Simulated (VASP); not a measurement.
Data:

```xyz
2
Lattice="-2.9993 2.8296 1.5523 2.9993 -2.8296 1.5523 2.9993 2.8296 -1.5523" Properties=species:S:1:pos:R:3 pbc="T T T"
Sn     2.9993     0.0000     0.7761
Sn     0.0557     0.0000     0.0000
```

All values below come from PBE GGA, VASP's PBE PAW potentials (set 64) (plane waves; VASP). Run with 400 eV cut-off, 12×12×12 Γ-centred mesh, first-order Methfessel-Paxton smearing of 0.10 eV, potentials Sn_d.

Unless said otherwise, spin-orbit coupling is left out, though it shifts the bands of the heavy elements here.

Question: Estimate the energy per atom (σ→0), pressure, largest force, band gap (on the k-mesh) with the smallest direct gap where there is one.

Answer: 
band gap (on the k-mesh): none (metal, semimetal or under 0.01 eV)
energy per atom (σ→0): -362.9 kJ/mol of atoms
pressure: 4.51 GPa
largest force: 0.214 eV/Å

Only differences to runs with the same potentials and settings are physical.

The compound is Sn in the beta structure. The cell was not relaxed at this level.
